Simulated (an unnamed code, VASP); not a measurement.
**One calculation of MgAs2C, two programs**

The input INCAR:

```
SYSTEM = MgAs2C
PREC = Accurate
ENCUT = 520
EDIFF = 1E-6
ISMEAR = 1
SIGMA = 0.001
LREAL = .FALSE.
LASPH = .TRUE.
NELM = 100
ALGO = Normal
ISIF = 2
LWAVE = .FALSE.
LCHARG = .FALSE.
GGA = PE
NBANDS = 16
```

File KPOINTS:

```
regular mesh
0
G
  6 6 6
  0 0 0
```

Contents of POSCAR:

```
MgAs2C
1.0
    1.5390595468      0.8885764436      8.7365915422
   -1.5390595468      0.8885764436      8.7365915422
    0.0000000000     -1.7771528874      8.7365915421
Mg C As
1 1 2
Direct
    0.9736400220     -0.0263599780     -0.0263599780
    0.4946589902      0.4946589902      0.4946589902
    0.4188659005      0.4188659005      0.4188659005
    0.8628350872      0.8628350872      0.8628350872
```

Input for the unnamed code:

```yaml
crystal:
  lattice:
    - [1.5390595468, 0.8885764436, 8.7365915422]
    - [-1.5390595468, 0.8885764436, 8.7365915422]
    - [0.0, -1.7771528874, 8.7365915421]
  atoms:
    - { symbol: Mg, position: [0.973640022, -0.026359978, -0.026359978] }
    - { symbol: C, position: [0.4946589902, 0.4946589902, 0.4946589902] }
    - { symbol: As, position: [0.4188659005, 0.4188659005, 0.4188659005] }
    - { symbol: As, position: [0.8628350872, 0.8628350872, 0.8628350872] }
kpoints:
  mp_grid: { grid: [6, 6, 6] }
hamiltonian:
  xc: pbe
scf:
  occupations: { method: methfessel_paxton, width: 0.001 }
  n_extra_bands: 5
output:
  forces: true
  stress: true
  eigenvalues: true
```

Alike in both runs: task single point; functional PBE; k mesh 6 × 6 × 6; occupations methfessel-paxton of order 1, width 0.001 eV; no spin polarisation.

|  | VASP | unnamed code |
| --- | --- | --- |
| version | VASP 6.6.1 | unnamed code |
| potentials or method | VASP PAW PBE potentials, release 64 (Mg, C, As) | plane waves |
| plane-wave cutoff (eV) | 520 | 420 |
| valence electrons in the cell | 16 | 44 |

The unnamed code gave:

```
pressure (GPa)                                  : 1.6
largest component of the traceless stress (GPa) : 0.97
rms of the force components (eV/Å)              : 0.113
```

Problem. Which values does VASP return?

Solution. Pressure (GPa): 1.9; largest component of the traceless stress (GPa): 0.83; rms of the force components (eV/Å): 0.153.

Atom by atom the forces differ by 0.041 eV/Å (rms over components). The functional is the same, so the differences come from potentials, cutoffs and numerics. The two sets of potentials don't hold the same shells in valence.

Caveats: the k mesh is coarse (spacing up to 0.39 Å⁻¹), so the values aren't converged.

How long it took:

|  | unnamed code | VASP |
| --- | --- | --- |
| wall time | 1.8 s | not given |
| run on | 4 threads | 1 core |
| processor | Arm Neoverse V2 | Intel Xeon Platinum 8375C (Ice Lake) |
| launch command | `dft run input.yaml --threads 4 --pin off --max-ram 3686MiB --backend cpu --events-out ev --progress --plain --runs-dir out` | `mpirun -np 1 vasp_std > vasp.out` |

Each time is that of a single run on a shared host, so it is rough. A run may also have computed things that aren't shown. The unnamed code was a development build.
